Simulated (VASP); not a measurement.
Calculation: PBE GGA, VASP's PBE PAW potentials (set 64) (plane waves; VASP).

VASP input:

KPOINTS:
```
k-points along high-symmetry lines
15
Line-mode
Reciprocal
  0.000000   0.000000   0.000000 ! GAMMA
  0.000000   0.500000   0.000000 ! X

  0.000000   0.500000   0.000000 ! X
  0.500000   0.500000   0.000000 ! M

  0.500000   0.500000   0.000000 ! M
  0.000000   0.000000   0.000000 ! GAMMA

  0.000000   0.000000   0.000000 ! GAMMA
  0.500000   0.500000   0.500000 ! R

  0.500000   0.500000   0.500000 ! R
  0.000000   0.500000   0.000000 ! X

  0.500000   0.500000   0.500000 ! R
  0.500000   0.500000   0.000000 ! M
```

### INCAR
```
LREAL = F
GGA = PE   # PBE
LASPH = T
EDIFF = 1E-7   # SCF stop (eV)
LWAVE = F
NELM = 100   # most electronic steps
LORBIT = 11
PREC = Accurate
SYSTEM = TlBr
LCHARG = F
ALGO = Normal   # blocked Davidson
LMAXMIX = 4   # l cut-off of mixed one-centre charges
ICHARG = 11   # fixed density
ENCUT = 400
ISMEAR = 0   # Gaussian
SIGMA = 0.05
```

**POSCAR**
```
TlBr
1
    4.0457287512     0.0000000000    -0.0000000000
    0.0000000000     4.0457287512     0.0000000000
   -0.0000000000     0.0000000000     4.0457287512
Tl Br
1 1
Direct
  0.0000000000   0.0000000000   0.0000000000
  0.5000000000   0.5000000000   0.5000000000
```

POTCAR, in this order: Tl_d Br (PBE.64 set). Program: vasp_std. Read from the step before: CHGCAR.

The resulting files:

File OSZICAR:
```
       N       E                     dE             d eps       ncg     rms          rms(c)
DAV:   1     0.793612669501E+02    0.79361E+02   -0.86608E+03  2672   0.992E+02
DAV:   2    -0.234558753742E+01   -0.81707E+02   -0.79068E+02  3168   0.216E+02
DAV:   3    -0.535533269569E+01   -0.30097E+01   -0.30057E+01  2766   0.370E+01
DAV:   4    -0.537200125421E+01   -0.16669E-01   -0.16667E-01  3024   0.339E+00
DAV:   5    -0.537215704077E+01   -0.15579E-03   -0.15579E-03  2856   0.325E-01
DAV:   6    -0.537216035932E+01   -0.33186E-05   -0.33185E-05  3048   0.449E-02
DAV:   7    -0.537216044916E+01   -0.89836E-07   -0.89854E-07  2952   0.703E-03
   1 F= -.53721604E+01 E0= -.53721604E+01  d E =-.135678E-11
```

**OUTCAR**
```
 val. band max:        1.8665379721   @ k =   0.0000   0.5000   0.0000

 cond. band min:       3.8533201496   @ k =   0.0000   0.5000   0.0000



 k-point     1 :       0.0000    0.0000    0.0000
  band No.  band energies     occupation
      1     -11.5852      2.00000
      2      -8.1452      2.00000
      3      -8.1452      2.00000
      4      -7.9924      2.00000
      5      -7.9924      2.00000
      6      -7.9924      2.00000
      7      -2.6655      2.00000
      8       0.7750      2.00000
      9       0.7750      2.00000
     10       0.7750      2.00000
     11       8.9312      0.00000
     12       8.9312      0.00000
     13       8.9317      0.00000
     14       9.0151      0.00000

 k-point     2 :       0.0000    0.0357    0.0000
  band No.  band energies     occupation
      1     -11.5828      2.00000
      2      -8.1450      2.00000
      3      -8.1437      2.00000
      4      -7.9930      2.00000
      5      -7.9930      2.00000
      6      -7.9923      2.00000
      7      -2.6745      2.00000
      8       0.7797      2.00000
      9       0.7801      2.00000
     10       0.7801      2.00000
     11       8.6304      0.00000
     12       8.9150      0.00000
     13       8.9150      0.00000
     14       9.0232      0.00000

 k-point     3 :       0.0000    0.0714    0.0000
  band No.  band energies     occupation
      1     -11.5757      2.00000
      2      -8.1447      2.00000
      3      -8.1395      2.00000
      4      -7.9948      2.00000
      5      -7.9948      2.00000
      6      -7.9921      2.00000
      7      -2.7009      2.00000
      8       0.7944      2.00000
      9       0.7951      2.00000
     10       0.7951      2.00000
     11       8.2385      0.00000
     12       8.8672      0.00000
     13       8.8672      0.00000
     14       9.0475      0.00000

 k-point     4 :       0.0000    0.1071    0.0000
  band No.  band energies     occupation
      1     -11.5643      2.00000
...
```

The density is held fixed in this step, so its total energy and stress have no physical meaning. Unless said otherwise, spin-orbit coupling is left out, though it shifts the bands of the heavy elements here.

The compound is TlBr in the CsCl type structure. It was relaxed first.
